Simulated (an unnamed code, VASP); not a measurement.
# Cross-check of TiC (TiC strained to the junction's net) between VASP and the unnamed code

One calculation is typed for both programs; each brings its own data sets. How far apart do they land? The cell is generated by rule, not measured, and may not be a known phase. The structure shown is the end of the unnamed-code relaxation below.

Calculated with the unnamed code; plane waves, with VASP 6.6.1 beside it; PBE.

### Step 1. Set-up

The structure is tetragonal, space group I4/mmm (No. 139). Conventional cell: a = 3.168 Å, b = 3.168 Å, c = 4.269 Å, α = 90.00°, β = 90.00°, γ = 90.00°. Nearest to C lie 6 Ti at 2.13 to 2.24 Å. Nearest to Ti lie 6 C at 2.13 to 2.24 Å. Farther neighbours are not listed.

### Step 2. The unnamed code: relaxation, PBE

The unnamed code runs on its default PAW (the set named soft_2) files.

This run makes the geometry at which the two programs are then compared.

Contents of input.yaml:

```yaml
crystal:
  lattice:
    - [3.168, 0.0, 0.0]
    - [0.0, 3.168, 0.0]
    - [0.0, 0.0, 4.2248400041]
  atoms:
    - { symbol: C, position: [0.0, 0.0, 0.0] }
    - { symbol: Ti, position: [0.5, 0.5, 0.0] }
    - { symbol: C, position: [0.5, 0.5, 0.5] }
    - { symbol: Ti, position: [0.0, 0.0, 0.5] }
kpoints:
  mp_grid: { grid: [10, 10, 7] }
scf:
  occupations: { method: fermi_dirac, width: 0.1 }
  max_iter: 150
hamiltonian:
  xc: pbe
relax:
  f_tol: 0.01
  max_steps: 40
  cell: { fix: [a, b, angles] }
```

Command:

```bash
$ dft run input.yaml --threads 4 --pin off --max-ram 12288MiB --backend cpu --events-out ev --progress --plain --runs-dir out
```

Numbers of over 12 decimals in the logs are rounded to 6 here.

What it wrote:

```text
Engine: dft, aarch64-unknown-linux-gnu
Pseudopotentials: kind: paw
Pseudopotential: C, paw, valence charge 4, recommended cutoff 420 eV (normal), C.paw
Pseudopotential: Ti, paw, valence charge 12, recommended cutoff 420 eV (normal), Ti.paw
Functional definition: PBE
  parameter kappa = 0.804
  parameter beta = 0.066725
  exchange = pbe_x(kappa = kappa, mu = beta*pi^2/3)
  correlation = pbe_c(beta = beta)
Crystal: 4 atoms, lattice volume = 42.401 Å³
Basis set: ecut = 420 eV, 823 PW (Γ), exchange–correlation on 48×48×60 points (8 copies of the dense FFT grid, shifted against one another)
Bands: 20, of which v1, the nominal top of the filled ones, is band 16 counted from 1 (15 counted from 0)
Symmetry: 32 space group operations
Space group: I4/mmm (ITA 139), of the structure as read, at distance tolerance 3.5e-5 Å
k-points: 84 of 700
Non-local potential: C, projectors of the file, l = 0: 2, l = 1: 2, l = 2: 1
Non-local potential: Ti, projectors of the file, l = 0: 3, l = 1: 2, l = 2: 3, l = 3: 1
PAW form: soft (Blöchl's): semilocal exchange-correlation on the pseudo side does not see the compensation charge
PAW one-centre angular grid: C, 110 points (default); XC on 64 Gauss nodes
PAW one-centre angular grid: Ti, 590 points (default); XC on 64 Gauss nodes
Initial density: superposition of atomic densities (neutral atoms: chi_scale 0, normalization atom), corrected by the library's trained network
Initial wavefunctions: pseudopotential atomic-orbital guess
Functional: x = pbe(κ = 0.804, μ = 0.219515), c = pbe(β = 0.066725)
SCF iter   1: F=—  HF=-5504.398888 eV  |F-HF|=—  |Δ(HF+E_count)|=         —  Δρ=3.51e-3  dr2=3.45e-3  ethr=1.77e-3  ⟨swp⟩=4.5  Hψ=6284  notcnv=0
preconditioner: auto → Kerker (q_TF=auto, 2.603 Å⁻¹)  [metal: Δε(μ)=0.026 eV  Ē_g=6.550 eV  σ=0.100 eV  W_gap=0.07  n_scr=14 (ndim 8)  ℏωp=22.8 eV  f_vac=0.000  D(μ)=0.61/eV (n_scr^D=2)]
SCF iter   2: F=—  HF=-5504.398296 eV  |F-HF|=—  |Δ(HF+E_count)|=   5.92e-4  Δρ=1.71e-3  dr2=5.76e-4  ethr=1.08e-5  ⟨swp⟩=1.9  Hψ=2595  notcnv=0
SCF iter   3: F=—  HF=-5504.398326 eV  |F-HF|=—  |Δ(HF+E_count)|=   2.97e-5  Δρ=5.01e-4  dr2=6.48e-5  ethr=1.80e-6  ⟨swp⟩=1.6  Hψ=1847  notcnv=0
SCF iter   4: F=—  HF=-5504.398275 eV  |F-HF|=—  |Δ(HF+E_count)|=   5.03e-5  Δρ=8.74e-5  dr2=2.26e-6  ethr=2.02e-7  ⟨swp⟩=2.4  Hψ=2321  notcnv=0
iter 5 did not close the SCF: its close was put off for the readings that it lacked (scf_convergence_deferred on its scf_iter line)
SCF iter   5: F=-5504.398276 eV  HF=-5504.398276 eV  |F-HF|=1.61e-8  |Δ(HF+E_count)|=   5.61e-7  Δρ=1.45e-5  dr2=5.22e-8  ethr=7.07e-9  ⟨swp⟩=2.4  Hψ=2162  notcnv=0
SCF iter   6: F=-5504.398276 eV  HF=-5504.398276 eV  |F-HF|=5.88e-10  |Δ(HF+E_count)|=   2.88e-8  Δρ=2.33e-6  dr2=1.03e-9  ethr=1.63e-10  ⟨swp⟩=2.0  Hψ=5083  notcnv=0
SCF 1 converged in 6 iterations: F = -5504.398276 eV  dr2 = 1.03e-9
  greatest PAW one-centre occupation: 0.999 electrons in one spin orbital (limit 2), on the Ti atom at site 3 (counted from 0), in its partial waves of l = 0
relax step   1: F+E_penalty+E_count = -5504.39827594 eV  Δ(F+E_penalty+E_count) = +0.000e0 eV  max|allowed force component| = 1.109e-30 eV/Å  Δτ_max = 0.0000 Å  P = -8.040 GPa  Ω = 42.401 Å³  fix = [a, b, alpha, beta, gamma]  reactions: a -15.033, b -15.033 GPa  (6 SCF iters, dr2 threshold 1.00e-7 eV, accepted)
[...]
relax step   2: F+E_penalty+E_count = -5504.40469553 eV  Δ(F+E_penalty+E_count) = -6.420e-3 eV  max|allowed force component| = 1.659e-29 eV/Å  Δτ_max = 0.0000 Å  P = -9.711 GPa  Ω = 42.673 Å³  energy of the carried Pulay correction = -4.395e-4 eV  fix = [a, b, alpha, beta, gamma]  reactions: a -15.667, b -15.667 GPa  (6 SCF iters, dr2 threshold 4.00e-7 eV, accepted)
[...]
relax step   3: F+E_penalty+E_count = -5504.40558303 eV  Δ(F+E_penalty+E_count) = -8.875e-4 eV  max|allowed force component| = 4.659e-30 eV/Å  Δτ_max = 0.0000 Å  P = -10.651 GPa  Ω = 42.832 Å³  energy of the carried Pulay correction = -6.966e-4 eV  fix = [a, b, alpha, beta, gamma]  reactions: a -16.033, b -16.033 GPa  (6 SCF iters, dr2 threshold 4.00e-7 eV, accepted)
[...]
relax step   4: F+E_penalty+E_count = -5504.40557223 eV  Δ(F+E_penalty+E_count) = +1.080e-5 eV  max|allowed force component| = 8.708e-30 eV/Å  Δτ_max = 0.0000 Å  P = -10.701 GPa  Ω = 42.841 Å³  energy of the carried Pulay correction = -7.105e-4 eV  fix = [a, b, alpha, beta, gamma]  reactions: a -16.053, b -16.053 GPa  (6 SCF iters, dr2 threshold 3.20e-8 eV, accepted)
[...]
relax step   5: F+E_penalty+E_count = -5504.40629955 eV  Δ(F+E_penalty+E_count) = -7.273e-4 eV  max|allowed force component| = 7.577e-30 eV/Å  Δτ_max = 0.0000 Å  P = -10.683 GPa  Ω = 42.841 Å³  fix = [a, b, alpha, beta, gamma]  reactions: a -16.042, b -16.042 GPa  stress off target by 3.56e-2 GPa on what of the cell is left free  SCF on the basis re-selected at this cell (its energy is not comparable with the rows above)  (6 SCF iters)
basis re-selected at this cell: Δ(F+E_penalty+E_count) = -7.273e-4 eV, ΔP = +0.019 GPa vs the last step (what re-selecting the basis moved, of the pressure what is left beyond the Pulay correction that the steps carried, after the strain that the cell walked since its last selection, with what the two solves' SCF thresholds leave and, on support functions, any second-order correction that the steps lacked; it is no m [...]
SCF converged after 6 iterations
Free energy (F): -5504.406300 eV
Harris-Foulkes:  -5504.406300 eV  (|F-HF|=9.09e-13)
Internal energy: -5504.386179 eV  (E = F + TS)
E sigma→0 (E₀):  -5504.396240 eV
Entropy (-TS):   -0.020120 eV (-5.030 meV/atom)
Fermi energy:    13.812100 eV
--- Per-component energies (eV) ---
  E_band       = -250.607866
  E_kinetic    = 718.719867
  E_local      = -1617.357560  (includes V_loc(G=0)·N_el)
  E_nonlocal   = 63.632488
  E_hartree    = 649.851210
  E_xc         = -293.025254
  E_vxc        = -365.755647  (∫ρ·V_xc dr)
  E_paw        = -2289.849993  (= ΣΔE_a)
  E_vpaw       = -349.549719  (= ΣTr[D̂ρ^β])
  E_aug_tail   = 0.000287  (compensation charges beyond the density's cutoff)
  E_ewald      = -2736.357225
  E_smearing   = -0.020120  (= −TS)
  E_closure    = -0.000000  (closes the sum)
  Σ components = -5504.406300   (vs F -5504.406300, Δ=0.00e0)
--- Forces (eV/Å), atoms counted from 1 ---
  atom   1  C      0.00000000    -0.00000000     0.00000000
  atom   2  Ti     0.00000000    -0.00000000     0.00000000
  atom   3  C     -0.00000000     0.00000000     0.00000000
  atom   4  Ti     0.00000000    -0.00000000     0.00000000
  max |Σ_I F_I| component: 1.39e-29 eV/Å
--- Stress (GPa, compression-positive) ---
      -16.042010       0.000000       0.000000
        0.000000     -16.042010       0.000000
        0.000000       0.000000       0.035555
  P = ⅓ Tr σ = -10.6828 GPa (-106.828 kbar)
--- Relaxed structure (4 steps of the walk, 4 accepted, 1 SCFs on fresh bases) ---
  F+E_penalty+E_count = -5504.40629955 eV   max|allowed force component| = 7.577e-30 eV/Å   (the final SCF, on the basis selected at the relaxed cell)
  cell:  # Å, volume = 42.8407 Å³
    - [3.168, 0, 0.0]
    - [0, 3.168, 0.0]
    - [0.0, 0.0, 4.268608]
  atoms:
    - { symbol: C, position: [0, 0, 0] }
    - { symbol: Ti, position: [0.5, 0.5, 0] }
    - { symbol: C, position: [0.5, 0.5, 0.500000] }
    - { symbol: Ti, position: [0, 0, 0.500000] }
```

It took 4.9 s on 4 threads of Arm Neoverse V1, shared host; peak memory 0.39 GiB.

In the SCF lines HF is the Harris–Foulkes energy and dr2 the Hartree energy of the density residual, in eV; the loop may stop once dr2 is under the threshold and the program's other checks hold. Hψ counts applications of the Hamiltonian.

### Step 3. VASP: single point, PBE

The same cell, functional, mesh and smearing now go to VASP, with its own data sets.

Lines of VASP's logs that name or quote its potential files are left out.

Contents of INCAR:

```
SYSTEM = TiC
PREC = Accurate
ENCUT = 600
EDIFF = 1E-06
NELM = 120
ISMEAR = -1
SIGMA = 0.1
LREAL = .FALSE.
ALGO = Normal
GGA = PE
NBANDS = 22
LASPH = .TRUE.
LORBIT = 11
LWAVE = .FALSE.
LCHARG = .FALSE.
ISIF = 2
GGA_COMPAT = .FALSE.
```

Contents of POSCAR:

```
TiC
1.0
    3.1680000000      0.0000000000      0.0000000000
    0.0000000000      3.1680000000      0.0000000000
    0.0000000000      0.0000000000      4.2686077279
C Ti
2 2
Direct
    0.0000000000      0.0000000000      0.0000000000
    0.5000000000      0.5000000000      0.5000000000
    0.5000000000      0.5000000000      0.0000000000
    0.0000000000      0.0000000000      0.5000000000
```

Contents of KPOINTS:

```
Automatic mesh
0
Gamma
10 10 7
0 0 0
```

Potentials, in the order of the species: C and Ti_sv (PBE family, release 64).

Command:

```bash
$ mpirun -np 1 vasp_std
```

What it wrote:

```text
[banner, memory and clock lines left out]
running    1 mpi-ranks, on    1 nodes
 distrk:  each k-point on    1 cores,    1 groups
 distr:  one band on    1 cores,    1 groups

 POSCAR found type information on POSCAR C Ti
 POSCAR found :  2 types and       4 ions
 LDA part: xc-table for (Slater+PW92), standard interpolation
 POSCAR, INCAR and KPOINTS ok, starting setup
 FFT: planning ... GRIDC
 FFT: planning ... GRID_SOFT
 FFT: planning ... GRID
 WAVECAR not read
 entering main loop
       N       E                     dE             d eps       ncg     rms          rms(c)
DAV:   1     0.371295031400E+03    0.37130E+03   -0.18011E+04  3704   0.196E+03
DAV:   2     0.402017379634E+01   -0.36727E+03   -0.35252E+03  3768   0.527E+02
DAV:   3    -0.459382822425E+02   -0.49958E+02   -0.48498E+02  6578   0.158E+02
DAV:   4    -0.486207012240E+02   -0.26824E+01   -0.26774E+01  4876   0.373E+01
DAV:   5    -0.487701339529E+02   -0.14943E+00   -0.14942E+00  5456   0.709E+00    0.247E+01
DAV:   6    -0.386511108595E+02    0.10119E+02   -0.87156E+01  4672   0.764E+01    0.991E+00
DAV:   7    -0.373459372934E+02    0.13052E+01   -0.15433E+01  4740   0.316E+01    0.610E+00
DAV:   8    -0.373087867828E+02    0.37151E-01   -0.57266E-01  4372   0.552E+00    0.418E+00
DAV:   9    -0.373038478962E+02    0.49389E-02   -0.64188E-01  5174   0.670E+00    0.135E+00
DAV:  10    -0.372996392367E+02    0.42087E-02   -0.38074E-01  4816   0.501E+00    0.758E-01
DAV:  11    -0.372867973288E+02    0.12842E-01   -0.10859E-01  4916   0.219E+00    0.254E-01
DAV:  12    -0.372859839079E+02    0.81342E-03   -0.69106E-03  4962   0.667E-01    0.368E-02
DAV:  13    -0.372859961509E+02   -0.12243E-04   -0.54262E-04  4974   0.158E-01    0.432E-02
DAV:  14    -0.372859652409E+02    0.30910E-04   -0.14259E-04  4978   0.979E-02    0.593E-03
DAV:  15    -0.372859652002E+02    0.40638E-07   -0.33912E-06  3820   0.148E-02
   1 F= -.37285965E+02 E0= -.37275878E+02  d E =-.201750E-01
```

From OUTCAR (step 3):

```text
ion  position               nearest neighbor table
   1  0.000  0.000  0.000-   4 2.13   4 2.13   3 2.24   3 2.24   3 2.24   3 2.24
   2  0.500  0.500  0.500-   3 2.13   3 2.13   4 2.24   4 2.24   4 2.24   4 2.24
   3  0.500  0.500  0.000-   2 2.13   2 2.13   1 2.24   1 2.24   1 2.24   1 2.24
   4  0.000  0.000  0.500-   1 2.13   1 2.13   2 2.24   2 2.24   2 2.24   2 2.24

  LATTYP: Found a simple tetragonal cell.
 ALAT       =     3.1680000000
 C/A-ratio  =     1.3474140555

 Subroutine GETGRP returns: Found 16 space group operations
 (whereof 16 operations were pure point group operations)

The static configuration has the point symmetry D_4h.

 Found     84 irreducible k-points:

   k-points           NKPTS =     84   k-points in BZ     NKDIM =     84   number of bands    NBANDS=     22

   dimension x,y,z NGX =    28 NGY =   28 NGZ =   36
   dimension x,y,z NGXF=    56 NGYF=   56 NGZF=   72

   ENCUT  =  600.0 eV  44.10 Ry    6.64 a.u.   6.33  6.33  8.53*2*pi/ulx,y,z

   NELECT =      32.0000    total number of electrons

 k-points in reciprocal lattice and weights: Automatic mesh
   0.00000000  0.00000000  0.00000000       0.001
   0.10000000  0.00000000  0.00000000       0.006
   0.20000000  0.00000000  0.00000000       0.006
   0.30000000  0.00000000  0.00000000       0.006
   0.40000000  0.00000000  0.00000000       0.006
   0.50000000  0.00000000  0.00000000       0.003
   0.10000000  0.10000000  0.00000000       0.006
   0.20000000  0.10000000  0.00000000       0.011
   0.30000000  0.10000000  0.00000000       0.011
[...]
0.50000000  0.40000000  0.42857143       0.011
   0.50000000  0.50000000  0.42857143       0.003

 average (electrostatic) potential at core
       1 -45.0828       2 -45.0828       3 -71.9712       4 -71.9712

 E-fermi :   8.8060

 k-point     1 :       0.0000    0.0000    0.0000
  band No.  band energies     occupation
    ...
     10      -1.0550      2.00000
     11       5.7594      2.00000
     12       7.2859      2.00000
     13       8.5002      1.91027
     14       8.5002      1.91027
     15       9.3775      0.00657
     16       9.3775      0.00657
     17       9.6960      0.00027
     18      10.2362      0.00000
     19      10.3626      0.00000
    ...

 k-point     2 :       0.1000    0.0000    0.0000
  band No.  band energies     occupation
    ...
     10      -0.9794      2.00000
     11       5.7700      2.00000
     12       6.8050      2.00000
     13       8.1202      1.99790
     14       8.8821      0.63663
     15       8.9744      0.31307
     16       8.9862      0.28308
     17       9.0287      0.19462
     18       9.4436      0.00340
     19      10.1354      0.00000
    ...

 k-point     3 :       0.2000    0.0000    0.0000
  band No.  band energies     occupation
    ...
     12       5.9108      2.00000
     13       7.4413      2.00000
     14       7.7021      1.99997
     15       7.9738      1.99951
     16       8.2857      1.98906
     17       9.6053      0.00068
     18       9.6361      0.00050
     19      10.4716      0.00000
     20      11.3287      0.00000
     21      11.8383      0.00000
    ...

  Total       -4.2794754     -4.2794754      0.0592721      0.0000000     -0.0000000     -0.0000000
  in kB     -160.0458897   -160.0458897      2.2166881      0.0000000     -0.0000000     -0.0000000
  external PRESSURE =    -105.9583638 kB  Pullay stress =       0.0000000 kB

  energy-cutoff  :      600.00
  volume of cell :       42.84
      direct lattice vectors                 reciprocal lattice vectors
     3.168000000  0.000000000  0.000000000     0.315656566  0.000000000  0.000000000
     0.000000000  3.168000000  0.000000000     0.000000000  0.315656566  0.000000000
     0.000000000  0.000000000  4.268607728     0.000000000  0.000000000  0.234268423

 POSITION                                       TOTAL-FORCE (eV/Angst)
 -----------------------------------------------------------------------------------
      0.00000      0.00000      0.00000         0.000000      0.000000      0.000000
      1.58400      1.58400      2.13430         0.000000      0.000000      0.000000
      1.58400      1.58400      0.00000        -0.000000     -0.000000      0.000000
      0.00000      0.00000      2.13430         0.000000      0.000000     -0.000000
 -----------------------------------------------------------------------------------
    total drift:                                0.000000      0.000000      0.000000

  FREE ENERGIE OF THE ION-ELECTRON SYSTEM (eV)
  ---------------------------------------------------
  free  energy   TOTEN  =       -37.2859652002 eV

  energy  without entropy=      -37.2657902165  energy(sigma->0) =      -37.27587771

 total charge
# of ion       s       p       d       tot
------------------------------------------
    1        0.890   1.476   0.000   2.365
    2        0.890   1.476   0.000   2.365
    3        2.188   6.222   1.899  10.309
    4        2.188   6.222   1.899  10.309
--------------------------------------------------
tot          6.156  15.395   3.799  25.350

[... 3 further parts left out ...]
```

The run ends at a pressure of -10.60 GPa.

### Step 4. Side by side

Known differences besides the potentials themselves: the cutoff is 420 eV in the unnamed code and 600 eV in VASP; the unnamed code's pressure holds a Pulay correction, VASP's none. Total energies have different zeros and are not compared.

Both answers:

| quantity | unnamed code | VASP | difference |
| --- | --- | --- | --- |
| pressure (GPa) | -10.68 | -10.60 | -0.09 |

### Step 5. Summary of results

```json
{
 "difference in pressure (single point, PBE)": "-0.087 GPa"
}
```

**Reading.** The difference in pressure is -0.087 GPa (single point, PBE), within the 1 GPa picked in this series as the mark of a large difference. Such differences can come from data sets, numerical settings and the points named under the comparisons, not from the functional's error against experiment.

[Lines on the potential files, build, host, timing and source positions are cut from VASP's logs without a mark.]

[Logs are printed without paths, hosts, clocks, repeated set-up lines and the standing remarks that a program may print on its own settings, such as how far it seeks lower states.]

[Hosts, paths, dates, database ids (printed as entryN), source tags and the programs' standing remarks are cut or masked in the printed files.]

[VASP runs that did not converge can be left out without a line of their own.]
